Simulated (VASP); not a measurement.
The input files of a VASP run:

### INCAR
```
ISIF = 2   ! forces and stress, cell fixed
ALGO = Normal
GGA = PE   ! PBE
PREC = Accurate
LREAL = F   ! projection in real space or not
LASPH = T
ISMEAR = -1
LWAVE = F
LCHARG = F
SIGMA = 0.05   ! width (eV)
LMAXMIX = 4   ! l cut-off of mixed one-centre charges
SYSTEM = SnS2
NELM = 100
ENCUT = 300   ! plane-wave cut-off (eV)
EDIFF = 1E-6   ! SCF stop (eV)
```

**KPOINTS**
```
K-points
0
G
11 11 1
0 0 0
```

### POSCAR
```
SnS2
1
    3.6114230000     0.0000000000     0.0000000000
   -1.8057120000     3.1275840000     0.0000000000
    0.0000000000     0.0000000000    16.9362990000
Sn S
1 2
Direct
 -0.0157250000  -0.0042220000   0.5002920000
  0.3258740000   0.6547890000   0.5867940000
  0.6898510000   0.3494340000   0.4129150000
```

POTCAR, in this order: Sn_d S (PBE.64 set). Program: vasp_std.

Task: Write an equivalent input for the unnamed code.

Result: One equivalent input (not run):
Unnamed-code input:
```yaml
crystal:
  lattice:
    - [3.6114230, 0.0000000, 0.0000000]
    - [-1.8057120, 3.1275840, 0.0000000]
    - [0.0000000, 0.0000000, 16.9362990]
  atoms:
    - { symbol: Sn, position: [-0.0157250, -0.0042220, 0.5002920] }
    - { symbol: S, position: [0.3258740, 0.6547890, 0.5867940] }
    - { symbol: S, position: [0.6898510, 0.3494340, 0.4129150] }
kpoints:
  mp_grid: { grid: [11, 11, 1] }
hamiltonian:
  xc: pbe
  pseudopotentials: { kind: paw }
scf:
  occupations: { method: fermi_dirac, width: 0.05 }
  max_iter: 100
output: { forces: true, stress: true, eigenvalues: true }
```
Limits of the translation: each code has its own PAW files, so the cut-off isn't converted (ENCUT is set for VASP's; basis.ecutwfc is left out, and the unnamed code then takes the one that its files recommend); the unnamed code stops its SCF on the density residual and VASP on the energy change (EDIFF).

The cell is a sheet with vacuum, built from a generated structure.
